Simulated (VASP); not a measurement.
**A VASP 6.6.1 single-point calculation on LaN**

INCAR

```
ISIF = 2
LREAL = .FALSE.
LWAVE = .FALSE.
PREC = Accurate
LCHARG = .FALSE.
GGA = PE
ENCUT = 520
EDIFF = 1E-7
ISMEAR = -1
NBANDS = 15
NELECT = 15.5
NSW = 0
NELMDL = -12
LASPH = .TRUE.
IBRION = -1
NELM = 120
SIGMA = 0.02
```

KPOINTS

```
KPOINTS created by Atomic Simulation Environment
0
Gamma
4 4 4
0 0 0
```

POSCAR

```
La N
 1.0000000000000000
     0.0403059697000000    2.8132653941000001    2.8132653941000001
     2.8132653941000001    0.0403059697000000    2.8132653941000001
     2.8132653941000001    2.8132653941000001    0.0403059697000000
 La  N
   1   1
Cartesian
  0.0054364648083293  0.0054364648083293  0.0054364648083293
  1.4112727246666712  1.4112727246666712  1.4112727246666712
```

The recommended PBE PAW datasets give the neutral cell 16 valence electrons.

Command

```
mpirun -np 1 vasp_std
```

Problem. How does this run end, and what does it give?

Solution. It converged. Results: pressure -15.7 GPa.

OSZICAR

```
N       E                     dE             d eps       ncg     rms          rms(c)
DAV:   1     0.135532407584E+03    0.13553E+03   -0.54800E+03   406   0.148E+03
DAV:   2    -0.398195371031E+01   -0.13951E+03   -0.12165E+03   501   0.211E+02
DAV:   3    -0.202023844697E+02   -0.16220E+02   -0.15767E+02   585   0.113E+02
DAV:   4    -0.208034528851E+02   -0.60107E+00   -0.59775E+00   600   0.184E+01
DAV:   5    -0.208318212824E+02   -0.28368E-01   -0.28360E-01   558   0.393E+00
DAV:   6    -0.208368553851E+02   -0.50341E-02   -0.50338E-02   663   0.141E+00
DAV:   7    -0.208369799047E+02   -0.12452E-03   -0.12452E-03   542   0.237E-01
DAV:   8    -0.208369878316E+02   -0.79269E-05   -0.79270E-05   676   0.583E-02
DAV:   9    -0.208369880262E+02   -0.19461E-06   -0.19440E-06   562   0.946E-03
DAV:  10    -0.208369880455E+02   -0.19279E-07   -0.19286E-07   539   0.345E-03
...
DAV:  15    -0.186984276977E+02   -0.19173E-01   -0.37291E-01   733   0.512E+00    0.980E-01
DAV:  16    -0.186840418399E+02    0.14386E-01   -0.75634E-02   684   0.195E+00    0.465E-01
DAV:  17    -0.186849546045E+02   -0.91276E-03   -0.70818E-03   669   0.976E-01    0.127E-01
DAV:  18    -0.186848604150E+02    0.94190E-04   -0.44040E-03   603   0.315E-01    0.599E-02
DAV:  19    -0.186849042374E+02   -0.43822E-04   -0.73685E-04   669   0.205E-01    0.265E-02
DAV:  20    -0.186849105277E+02   -0.62903E-05   -0.28047E-04   694   0.127E-01    0.156E-02
DAV:  21    -0.186849100225E+02    0.50522E-06   -0.93997E-06   670   0.282E-02    0.906E-03
DAV:  22    -0.186849088853E+02    0.11372E-05   -0.10605E-05   684   0.219E-02    0.572E-04
DAV:  23    -0.186849088762E+02    0.91445E-08   -0.31111E-07   517   0.484E-03
   1 F= -.18684909E+02 E0= -.18681445E+02  d E =-.692836E-02
```

Standard output (part)

```
POSCAR found type information on POSCAR LaN
 POSCAR found :  2 types and       2 ions
 LDA part: xc-table for (Slater+PW92), standard interpolation
 POSCAR, INCAR and KPOINTS ok, starting setup
 WAVECAR not read
 entering main loop
 the old and the new charge density differ
    0.864E+00
```

The cell is charged and sits in a uniform background.

On sound settings PBE gives a gap of 1.20 eV on its mesh and a pressure of 1.1 GPa for the intended cell.

The VASP run behind this (2 atoms in its input) needed 10 s on one MPI rank of Intel Xeon 6975P-C. The host was shared with other jobs.
